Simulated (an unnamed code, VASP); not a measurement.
# HfS2 (1T-HfS2 3 layers, AA): VASP beside the unnamed code

One calculation is typed for both programs; each brings its own data sets. How far apart do they land? The cell is taken from a series of runs on this material, whose earlier steps may have relaxed, scaled, displaced or heated it; both programs get it as it stands.

Program: the unnamed code. Level of theory: plane waves, with VASP 6.6.1 beside it; PBE with D3(BJ). Results are calculated unless marked as measured.

## (1) The structure

The cell holds 9 atoms: 6 S and 3 Hf. Cell: a = 3.610 Å, b = 3.610 Å, c = 32.474 Å, α = 90.0°, β = 90.0°, γ = 120.0°. Vacuum lies along c.

Coordinates:

```xyz
9
Lattice="3.6098 0.0000 0.0000 -1.8049 3.1262 0.0000 0.0000 0.0000 32.4735" Properties=species:S:1:pos:R:3
S     1.8049    1.0421    9.0000
S     0.0000    2.0841   11.9143
S     1.8049    1.0421   14.7818
S     0.0000    2.0841   17.6917
S     1.8049    1.0421   20.5592
S     0.0000    2.0841   23.4735
Hf    0.0000    0.0000   10.4588
Hf    0.0000    0.0000   16.2368
Hf    0.0000    0.0000   22.0147
```

## (2) VASP: single point, PBE with D3(BJ)

A single point takes one fixed geometry, so differences don't come from the geometry; what else differs is listed under the comparison.

Lines of VASP's logs that name or quote its potential files are left out.

The input, INCAR:

```
SYSTEM = HfS2
PREC = Accurate
ENCUT = 400
EDIFF = 1E-06
NELM = 120
ISMEAR = -1
SIGMA = 0.02585
LREAL = .FALSE.
ALGO = Normal
GGA = PE
IVDW = 12
NBANDS = 42
LASPH = .TRUE.
LORBIT = 11
LWAVE = .FALSE.
LCHARG = .FALSE.
ISIF = 2
LDIPOL = .TRUE.
IDIPOL = 3
DIPOL = 0.5 0.5 0.5
LVHAR = .TRUE.
GGA_COMPAT = .FALSE.
EFERMI = MIDGAP
NELMDL = -8
KPAR = 2
```

The input, POSCAR:

```
HfS2
1.0
    3.6098041644      0.0000000000      0.0000000000
   -1.8049020822      3.1261821090      0.0000000000
    0.0000000000      0.0000000000     32.4735396022
S Hf
6 3
Direct
    0.6666666667      0.3333333333      0.2771487220
    0.3333333333      0.6666666667      0.3668940524
    0.6666666667      0.3333333333      0.4551964987
    0.3333333333      0.6666666667      0.5448035013
    0.6666666667      0.3333333333      0.6331059476
    0.3333333333      0.6666666667      0.7228512780
    0.0000000000      0.0000000000      0.3220718113
    0.0000000000      0.0000000000      0.5000000000
    0.0000000000      0.0000000000      0.6779281887
```

The input, KPOINTS:

```
Automatic mesh
0
Gamma
18 18 1
0 0 0
```

Potentials, in the order of the species: S and Hf_pv (PBE family, release 64).

Run with:

```
$ mpirun -np 2 vasp_std
```

Numbers of over 12 decimals in the logs are rounded to 6 here.

What it wrote:

```text
[banner, memory and clock lines left out]
running    2 mpi-ranks, on    1 nodes
 distrk:  each k-point on    1 cores,    2 groups
 distr:  one band on    1 cores,    1 groups

 POSCAR found type information on POSCAR S Hf
 POSCAR found :  2 types and       9 ions
 LDA part: xc-table for (Slater+PW92), standard interpolation
 POSCAR, INCAR and KPOINTS ok, starting setup
 FFT: planning ... GRIDC
 FFT: planning ... GRID_SOFT
 FFT: planning ... GRID
 WAVECAR not read
 entering main loop
       N       E                     dE             d eps       ncg     rms          rms(c)
DAV:   1     0.361832278850E+03    0.36183E+03   -0.27698E+04  3860   0.107E+03
DAV:   2    -0.366802189202E+02   -0.39851E+03   -0.38619E+03  3952   0.261E+02
DAV:   3    -0.727658956820E+02   -0.36086E+02   -0.35638E+02  3648   0.709E+01
DAV:   4    -0.739935651292E+02   -0.12277E+01   -0.12225E+01  4096   0.145E+01
DAV:   5    -0.740308145373E+02   -0.37249E-01   -0.37205E-01  3834   0.254E+00
DAV:   6    -0.740326731209E+02   -0.18586E-02   -0.18581E-02  4290   0.569E-01
DAV:   7    -0.740327358684E+02   -0.62748E-04   -0.62741E-04  3984   0.971E-02
DAV:   8    -0.740327387771E+02   -0.29087E-05   -0.29086E-05  3506   0.191E-02    0.860E+01
DAV:   9    -0.689296362542E+02    0.51031E+01   -0.15382E+01  3456   0.128E+01    0.609E+01
DAV:  10    -0.689777460669E+02   -0.48110E-01   -0.69787E+00  3776   0.105E+01    0.863E+00
DAV:  11    -0.686611062293E+02    0.31664E+00   -0.13955E+00  3424   0.488E+00    0.509E+00
DAV:  12    -0.686535458556E+02    0.75604E-02   -0.25367E-01  4180   0.180E+00    0.215E+00
DAV:  13    -0.686508798162E+02    0.26660E-02   -0.36649E-02  3496   0.658E-01    0.109E+00
DAV:  14    -0.686497623876E+02    0.11174E-02   -0.98031E-03  3734   0.361E-01    0.413E-01
[...]
DAV:  20    -0.686501973354E+02   -0.12334E-03   -0.25345E-05  3152   0.158E-02    0.181E-02
DAV:  21    -0.686502332052E+02   -0.35870E-04   -0.37579E-06  3166   0.608E-03    0.968E-03
DAV:  22    -0.686502456833E+02   -0.12478E-04   -0.17261E-07  1992   0.168E-03    0.756E-03
DAV:  23    -0.686502791492E+02   -0.33466E-04   -0.68010E-07  2178   0.264E-03    0.419E-03
DAV:  24    -0.686502902009E+02   -0.11052E-04   -0.33131E-07  2134   0.150E-03    0.292E-03
DAV:  25    -0.686502925415E+02   -0.23406E-05   -0.29335E-08  1600   0.618E-04    0.252E-03
DAV:  26    -0.686502980185E+02   -0.54770E-05   -0.14981E-07  2004   0.791E-04    0.692E-04
DAV:  27    -0.686502987631E+02   -0.74461E-06   -0.72708E-08  1894   0.568E-04
   1 F= -.71359030E+02 E0= -.71359030E+02  d E =-.176519E-10
```

OUTCAR, selected parts (step 2):

```text
ion  position               nearest neighbor table
   1  0.667  0.333  0.277-   7 2.54   7 2.54   7 2.54
   2  0.333  0.667  0.367-   7 2.54   7 2.54   7 2.54
   3  0.667  0.333  0.455-   8 2.54   8 2.54   8 2.54
   4  0.333  0.667  0.545-   8 2.54   8 2.54   8 2.54
   5  0.667  0.333  0.633-   9 2.54   9 2.54   9 2.54
   6  0.333  0.667  0.723-   9 2.54   9 2.54   9 2.54
   7  0.000  0.000  0.322-   2 2.54   2 2.54   2 2.54   1 2.54   1 2.54   1 2.54
   8  0.000  0.000  0.500-   3 2.54   4 2.54   4 2.54   3 2.54   3 2.54   4 2.54
   9  0.000  0.000  0.678-   5 2.54   5 2.54   5 2.54   6 2.54   6 2.54   6 2.54

  LATTYP: Found a hexagonal cell.
 ALAT       =     3.6098041644
 C/A-ratio  =     8.9959283449

 Subroutine GETGRP returns: Found 12 space group operations
 (whereof 12 operations were pure point group operations)

The static configuration has the point symmetry D_3d.

 Found     37 irreducible k-points:

   k-points           NKPTS =     37   k-points in BZ     NKDIM =     37   number of bands    NBANDS=     42

   dimension x,y,z NGX =    24 NGY =   24 NGZ =  216
   dimension x,y,z NGXF=    48 NGYF=   48 NGZF=  432

   ENCUT  =  400.0 eV  29.40 Ry    5.42 a.u.   5.89  5.89 52.96*2*pi/ulx,y,z

   NELECT =      66.0000    total number of electrons

 k-points in reciprocal lattice and weights: Automatic mesh
   0.00000000  0.00000000  0.00000000       0.003
   0.05555556  0.00000000  0.00000000       0.019
   0.11111111  0.00000000  0.00000000       0.019
   0.16666667  0.00000000  0.00000000       0.019
   0.22222222  0.00000000  0.00000000       0.019
   0.27777778  0.00000000  0.00000000       0.019
   0.33333333  0.00000000  0.00000000       0.019
   0.38888889  0.00000000  0.00000000       0.019
   0.44444444  0.00000000  0.00000000       0.019
[...]
0.33333333  0.27777778  0.00000000       0.037
   0.33333333  0.33333333  0.00000000       0.006

 dipolmoment           0.000000      0.000000      0.000000 electrons x Angstroem

 average (electrostatic) potential at core
       1 -91.4855       2 -91.5389       3 -91.5421       4 -91.5421       5 -91.5389
       6 -91.4855       7 -43.5378       8 -43.5362       9 -43.5378

 E-fermi :  -0.5324

 k-point     1 :       0.0000    0.0000    0.0000
  band No.  band energies     occupation
    ...
     29      -1.2156      2.00000
     30      -1.1336      2.00000
     31      -1.1336      2.00000
     32      -1.0866      2.00000
     33      -1.0866      2.00000
     34       0.9310      0.00000
     35       0.9310      0.00000
     36       0.9600      0.00000
     37       0.9600      0.00000
     38       0.9731      0.00000
    ...

 k-point     2 :       0.0556    0.0000    0.0000
  band No.  band energies     occupation
    ...
     29      -1.3358      2.00000
     30      -1.3172      2.00000
     31      -1.2299      2.00000
     32      -1.1918      2.00000
     33      -1.1770      2.00000
     34       0.9523      0.00000
     35       0.9847      0.00000
     36       1.0013      0.00000
     37       1.0493      0.00000
     38       1.0800      0.00000
    ...

 k-point     3 :       0.1111    0.0000    0.0000
  band No.  band energies     occupation
    ...
     29      -1.6527      2.00000
     30      -1.5522      2.00000
     31      -1.4565      2.00000
     32      -1.3945      2.00000
     33      -1.1692      2.00000
     34       0.9137      0.00000
     35       0.9470      0.00000
     36       0.9607      0.00000
     37       1.3473      0.00000
     38       1.3744      0.00000
    ...

 Edisp (eV)   -2.70873

  Total      -0.76100    -0.76100    -0.63024     0.00000     0.00000    -0.00000
  in kB      -3.32711    -3.32711    -2.75541     0.00000     0.00000    -0.00000
  external pressure =       -3.14 kB  Pullay stress =        0.00 kB

  energy-cutoff  :      400.00
  volume of cell :      366.46
      direct lattice vectors                 reciprocal lattice vectors
     3.609804164  0.000000000  0.000000000     0.277023338  0.159939499  0.000000000
    -1.804902082  3.126182109  0.000000000     0.000000000  0.319878998  0.000000000
     0.000000000  0.000000000 32.473539602     0.000000000  0.000000000  0.030794302

 POSITION                                       TOTAL-FORCE (eV/Angst)
 -----------------------------------------------------------------------------------
      1.80490      1.04206      9.00000         0.000000     -0.000000      0.063925
     -0.00000      2.08412     11.91435         0.000000      0.000000     -0.064752
      1.80490      1.04206     14.78184         0.000000      0.000000      0.065270
     -0.00000      2.08412     17.69170         0.000000     -0.000000     -0.065270
      1.80490      1.04206     20.55919        -0.000000     -0.000000      0.064752
     -0.00000      2.08412     23.47354        -0.000000     -0.000000     -0.063925
      0.00000      0.00000     10.45881        -0.000000      0.000000     -0.000620
      0.00000      0.00000     16.23677        -0.000000      0.000000      0.000000
      0.00000      0.00000     22.01473         0.000000      0.000000      0.000620
 -----------------------------------------------------------------------------------
    total drift:                               -0.000000      0.000000      0.000000

  FREE ENERGIE OF THE ION-ELECTRON SYSTEM (eV)
  ---------------------------------------------------
  free  energy   TOTEN  =       -71.3590304146 eV

  energy  without entropy=      -71.3590304146  energy(sigma->0) =      -71.35903041

 vacuum level on the upper side and lower side of the slab         5.232         5.232

 total charge
# of ion       s       p       d       tot
------------------------------------------
    1        1.342   2.428   0.000   3.770
    2        1.343   2.428   0.000   3.771
    3        1.343   2.427   0.000   3.771
    4        1.343   2.427   0.000   3.771
    5        1.343   2.428   0.000   3.771
    6        1.342   2.428   0.000   3.770
    7        0.312   6.529   1.441   8.281
    8        0.311   6.529   1.446   8.287
    9        0.312   6.529   1.441   8.281
--------------------------------------------------
tot          8.992  34.152   4.329  47.472

[... 3 further parts left out ...]
```

## (3) the unnamed code: single point, PBE with D3(BJ)

The unnamed code runs on its default PAW (the set named soft_2) files.

The same cell, functional, mesh and smearing now go to the unnamed code, which takes its cutoff from its data sets.

The input, input.yaml:

```yaml
crystal:
  lattice:
    - [3.6098041644, 0.0, 0.0]
    - [-1.8049020822, 3.126182109, 0.0]
    - [0.0, 0.0, 32.4735396022]
  atoms:
    - { symbol: S, position: [0.6666666667, 0.3333333333, 0.277148722] }
    - { symbol: Hf, position: [0.0, 0.0, 0.3220718113] }
    - { symbol: S, position: [0.3333333333, 0.6666666667, 0.3668940524] }
    - { symbol: S, position: [0.6666666667, 0.3333333333, 0.4551964987] }
    - { symbol: Hf, position: [0.0, 0.0, 0.5] }
    - { symbol: S, position: [0.3333333333, 0.6666666667, 0.5448035013] }
    - { symbol: S, position: [0.6666666667, 0.3333333333, 0.6331059476] }
    - { symbol: Hf, position: [0.0, 0.0, 0.6779281887] }
    - { symbol: S, position: [0.3333333333, 0.6666666667, 0.722851278] }
kpoints:
  mp_grid: { grid: [18, 18, 1] }
  band_path:
    path: [[0, 0, 0], [0.5, 0, 0], [0.33333333, 0.33333333, 0], [0, 0, 0]]
    npoints: 16
hamiltonian:
  xc: pbe
  dispersion: d3bj
scf:
  occupations: { method: fermi_dirac, width: 0.02585 }
  convergence: { dr2_threshold: 1.0e-10 }
efield:
  axis: 3
  dipole_correction: true
  ramp_position: 0.97
  ramp_width: 0.06
  amplitude: 0
output:
  dos: { projected: true, e_range: [-6, 5] }
  write_potential: true
  write_density: true
  volumetric_format: npy
  elf: true
```

Run with:

```
$ dft run input.yaml --threads 4 --pin off --max-ram 8192MiB --backend cpu --events-out ev --progress --plain --runs-dir out
```

What it wrote:

```text
Engine: dft, aarch64-unknown-linux-gnu
Pseudopotentials: kind: paw
Pseudopotential: S, paw, valence charge 6, recommended cutoff 420 eV (normal), S.paw
Pseudopotential: Hf, paw, valence charge 26, recommended cutoff 420 eV (normal), Hf.paw
Functional definition: PBE
  parameter kappa = 0.804
  parameter beta = 0.066725
  exchange = pbe_x(kappa = kappa, mu = beta*pi^2/3)
  correlation = pbe_c(beta = beta)
Crystal: 9 atoms, lattice volume = 366.461 Å³
Basis set: ecut = 420 eV, 7069 PW (Γ)
Bands: 69, of which v1, the nominal top of the filled ones, is band 57 counted from 1 (56 counted from 0)
Symmetry: 6 space group operations
k-points: 37 of 324 (time reversal used)
Non-local potential: S, projectors of the file, l = 0: 2, l = 1: 2, l = 2: 2
Non-local potential: Hf, projectors of the file, l = 0: 3, l = 1: 2, l = 2: 2, l = 3: 3
PAW form: soft (Blöchl's): semilocal exchange-correlation on the pseudo side does not see the compensation charge
PAW one-centre angular grid: S, 110 points (default); XC on 64 Gauss nodes
PAW one-centre angular grid: Hf, 590 points (default); XC on 64 Gauss nodes
Initial density: superposition of atomic densities (neutral atoms: chi_scale 0, normalization atom), corrected by the library's trained network
Initial wavefunctions: pseudopotential atomic-orbital guess
Functional: x = pbe(κ = 0.804, μ = 0.219515), c = pbe(β = 0.066725)
SCF iter   1: F=—  HF=-52593.194832 eV  |F-HF|=—  |Δ(HF+E_count)|=         —  Δρ=1.14e-3  dr2=8.62e-3  ethr=1.77e-3  p=0.000 e·Å  D=1.61e-13 V/Å  ΔV_dip=-0.00 eV  dr2_dipole=7.29e-10  V_vac-E_F(+/−)=5.71/5.71 eV  ⟨swp⟩=7.5  Hψ=10662  notcnv=0  defer=11
efield: sawtooth ramp at fractional position 0.9700 (set: `efield.ramp_position`, or a place that a band, a saddle search or an elastic batch's reference lends), width 0.0600; the density the first Hamiltonian is built on has a dipole p = 0.000 e·Å; the dipole correction subtracts the counter field D = 1.61e-13 V/Å, which shifts the + side's vacuum level by -0.00 eV against the − side's; the planar-averaged density in the ramp window peaks in size at 1.2e-5 e/Å³
preconditioner: auto → Resta (q_TF=auto, 2.246 Å⁻¹)  ε∞=3.5  [insulator: Δε(μ)=1.082 eV  Ē_g=11.733 eV  σ=0.026 eV  W_gap=1.00  n_scr=88 (ndim 8)  ℏωp=18.4 eV  f_vac=0.470  D(μ)=0.00/eV (n_scr^D=0)  ε∞_Penn≈3.5  vacuum switching on, ρ_ref=1.0e-2 e/Å³]
SCF iter   2: F=—  HF=-52593.197066 eV  |F-HF|=—  |Δ(HF+E_count)|=   2.23e-3  Δρ=6.70e-4  dr2=2.19e-3  ethr=7.57e-6  p=-0.000 e·Å  D=-4.78e-6 V/Å  ΔV_dip=0.00 eV  dr2_dipole=3.07e-9  V_vac-E_F(+/−)=5.78/5.78 eV  ⟨swp⟩=2.8  Hψ=5955  notcnv=0  defer=122
SCF iter   3: F=—  HF=-52593.197580 eV  |F-HF|=—  |Δ(HF+E_count)|=   5.15e-4  Δρ=3.54e-4  dr2=5.57e-4  ethr=1.92e-6  p=0.000 e·Å  D=3.43e-6 V/Å  ΔV_dip=-0.00 eV  dr2_dipole=1.03e-9  V_vac-E_F(+/−)=5.75/5.75 eV  ⟨swp⟩=2.0  Hψ=3099  notcnv=0  defer=122
SCF iter   4: F=—  HF=-52593.198054 eV  |F-HF|=—  |Δ(HF+E_count)|=   4.74e-4  Δρ=6.71e-5  dr2=3.24e-5  ethr=4.88e-7  p=-0.000 e·Å  D=-1.15e-6 V/Å  ΔV_dip=0.00 eV  dr2_dipole=1.77e-10  V_vac-E_F(+/−)=5.76/5.76 eV  ⟨swp⟩=2.1  Hψ=3284  notcnv=0  defer=122
SCF iter   5: F=—  HF=-52593.198053 eV  |F-HF|=—  |Δ(HF+E_count)|=   1.61e-6  Δρ=3.14e-5  dr2=5.29e-6  ethr=2.84e-8  p=0.000 e·Å  D=1.19e-6 V/Å  ΔV_dip=-0.00 eV  dr2_dipole=1.52e-10  V_vac-E_F(+/−)=5.77/5.77 eV  ⟨swp⟩=2.2  Hψ=4154  notcnv=0  defer=122
SCF iter   6: F=—  HF=-52593.198050 eV  |F-HF|=—  |Δ(HF+E_count)|=   2.59e-6  Δρ=1.19e-5  dr2=7.75e-7  ethr=4.64e-9  p=-0.000 e·Å  D=-1.23e-6 V/Å  ΔV_dip=0.00 eV  dr2_dipole=2.03e-10  V_vac-E_F(+/−)=5.77/5.77 eV  ⟨swp⟩=2.0  Hψ=4094  notcnv=0  defer=122
SCF iter   7: F=—  HF=-52593.198051 eV  |F-HF|=—  |Δ(HF+E_count)|=   5.05e-7  Δρ=4.23e-6  dr2=1.00e-7  ethr=6.80e-10  p=0.000 e·Å  D=1.94e-6 V/Å  ΔV_dip=-0.00 eV  dr2_dipole=4.13e-10  V_vac-E_F(+/−)=5.77/5.77 eV  ⟨swp⟩=2.0  Hψ=4101  notcnv=0  defer=122
SCF iter   8: F=—  HF=-52593.198051 eV  |F-HF|=—  |Δ(HF+E_count)|=   4.29e-9  Δρ=1.66e-6  dr2=1.22e-8  ethr=8.79e-11  p=-0.000 e·Å  D=-1.02e-6 V/Å  ΔV_dip=0.00 eV  dr2_dipole=1.60e-10  V_vac-E_F(+/−)=5.77/5.77 eV  ⟨swp⟩=2.0  Hψ=4502  notcnv=0  defer=122
SCF iter   9: F=—  HF=-52593.198051 eV  |F-HF|=—  |Δ(HF+E_count)|=   4.21e-9  Δρ=6.65e-7  dr2=1.75e-9  ethr=1.07e-11  p=0.000 e·Å  D=6.01e-7 V/Å  ΔV_dip=-0.00 eV  dr2_dipole=4.12e-11  V_vac-E_F(+/−)=5.77/5.77 eV  ⟨swp⟩=2.0  Hψ=4502  notcnv=0  defer=122
SCF iter  10: F=—  HF=-52593.198051 eV  |F-HF|=—  |Δ(HF+E_count)|=   3.11e-9  Δρ=2.99e-7  dr2=1.50e-9  ethr=1.54e-12  p=-0.000 e·Å  D=-2.43e-6 V/Å  ΔV_dip=0.00 eV  dr2_dipole=6.90e-10  V_vac-E_F(+/−)=5.77/5.77 eV  ⟨swp⟩=2.0  Hψ=4386  notcnv=0  defer=122
SCF iter  11: F=-52593.198051 eV  HF=-52593.198051 eV  |F-HF|=1.02e-10  |Δ(HF+E_count)|=  1.67e-10  Δρ=9.25e-8  dr2=8.54e-11  ethr=1.00e-12  p=0.000 e·Å  D=3.64e-7 V/Å  ΔV_dip=-0.00 eV  dr2_dipole=1.63e-11  V_vac-E_F(+/−)=5.77/5.77 eV  ⟨swp⟩=11.6  Hψ=10696  notcnv=0
SCF 1 converged in 11 iterations: F = -52593.198051 eV  dr2 = 8.54e-11
  greatest PAW one-centre occupation: 0.999 electrons in one spin orbital (limit 2), on the Hf atom at site 7 (counted from 0), in its partial waves of l = 0
NSCF: frozen V_eff on 49 k-points
efield: sawtooth ramp at fractional position 0.9700 (kept from the solve that this one continues, or follows in the run), width 0.0600; the density the first Hamiltonian is built on has a dipole p = 0.000 e·Å; the dipole correction subtracts the counter field D = 3.64e-7 V/Å, which shifts the + side's vacuum level by -0.00 eV against the − side's; the planar-averaged density in the ramp window peaks in size at 1.5e-8 e/Å³
WARN: The output density's exchange-correlation potential varies sharply where the density is thin. Do not read a vacuum level from v_tot or v_xc, or from such a field of the output density. On a cell that repeats whose density bears no net charge and no dipole along the vacuum's axis use v_es (v_loc + v_h of the components); under efield.dipole_correction with no amplitude use v_es + v_field, which holds any externa [...]
SCF converged after 11 iterations
Free energy (F): -52593.198051 eV
Harris-Foulkes:  -52593.198051 eV  (|F-HF|=1.02e-10)
Internal energy: -52593.198051 eV  (E = F + TS)
E sigma→0 (E₀):  -52593.198051 eV
Fermi energy:    2.616838 eV
Dipole field:    D = -0.000004 V/Å  (p = -0.000007 e·Å, saw-weighted, corrected)
Work function:   Φ+ = 5.7700 eV   Φ− = 5.7698 eV
Levels:          The Fermi level and band energies are counted from a zero that moves with the ramp; work functions are not
--- Per-component energies (eV) ---
  E_band       = -1413.701309
  E_kinetic    = 1904.318016
  E_local      = -157639.312950  (includes V_loc(G=0)·N_el)
  E_nonlocal   = -3560.395950
  E_hartree    = 77479.830100
  E_xc         = -1482.763711
  E_vxc        = -1322.995297  (∫ρ·V_xc dr)
  E_paw        = -24382.455922  (= ΣΔE_a)
  E_vpaw       = 4245.025381  (= ΣTr[D̂ρ^β])
  E_aug_tail   = 0.000005  (compensation charges beyond the density's cutoff)
  E_efield     = 0.000000  (sawtooth field / dipole correction)
  E_vefield    = 0.000000  (∫n·V_field dr)
  E_ewald      = 55090.291503
  E_disp       = -2.709143  (pairwise vdW)
  E_smearing   = -0.000000  (= −TS)
  E_closure    = 0.000000  (closes the sum)
  Σ components = -52593.198051   (vs F -52593.198051, Δ=0.00e0)
--- Band table (eV; the first three rows and the last of 37) ---
  k-point 0: bands = [... 53 lower, 2.0319, 2.0319, 2.0790, 2.0790, 4.0751, 4.0751, 4.1044, 4.1044, ... 8 higher]
  k-point 1: bands = [... 53 lower, 1.8468, 1.9339, 1.9757, 1.9869, 4.0978, 4.1304, 4.1470, 4.1947, ... 8 higher]
  k-point 2: bands = [... 53 lower, 1.6085, 1.7040, 1.7660, 1.9970, 4.0614, 4.0948, 4.1085, 4.4949, ... 8 higher]
  k-point 36: bands = [... 53 lower, 0.2003, 0.2605, 0.2605, 0.4139, 4.7899, 4.8803, 4.9453, 5.4888, ... 8 higher]
```

Run time: 95 s. Hardware: 4 threads of Arm Neoverse N1, shared host; peak memory 1.5 GiB.

## (4) Comparison

Known differences besides the potentials themselves: the data sets hold 114 valence electrons in the unnamed code (on its default PAW (the set named soft_2) files) and 66 in VASP; the cutoff is 420 eV in the unnamed code and 400 eV in VASP. Total energies have different zeros and are not compared.

The two programs side by side:

| quantity | unnamed code | VASP | difference |
| --- | --- | --- | --- |
| gap on the k mesh (eV) | 1.091 | 1.108 | -0.018 |

A gap on the mesh is an upper bound, since the band edges may lie between its points; neither run holds spin-orbit coupling, which can move the band edges of a compound of Hf. Where the cell holds vacuum, a pressure given here is an average over it and none of the material.

## (5) Results

```
difference in gap on the k mesh (single point, PBE with D3(BJ)) : -0.018 eV
```

What this shows: The difference in gap on the k mesh is -0.018 eV (single point, PBE with D3(BJ)), within the 0.08 eV picked in this series as the mark of a large difference. The data sets hold unlike numbers of valence electrons (114 in the unnamed code and 66 in VASP), so part of the differences may come from the potentials. Such differences can come from data sets, numerical settings and the points named under the comparisons, not from the functional's error against experiment.

[Lines on the potential files, build, host, timing and source positions are cut from VASP's logs without a mark.]

[Logs are printed without paths, hosts, clocks, repeated set-up lines and the standing remarks that a program may print on its own settings, such as how far it seeks lower states.]

[Hosts, paths, dates, database ids (printed as entryN), source tags and the programs' standing remarks are cut or masked in the printed files.]

[VASP runs that did not converge can be left out without a line of their own.]
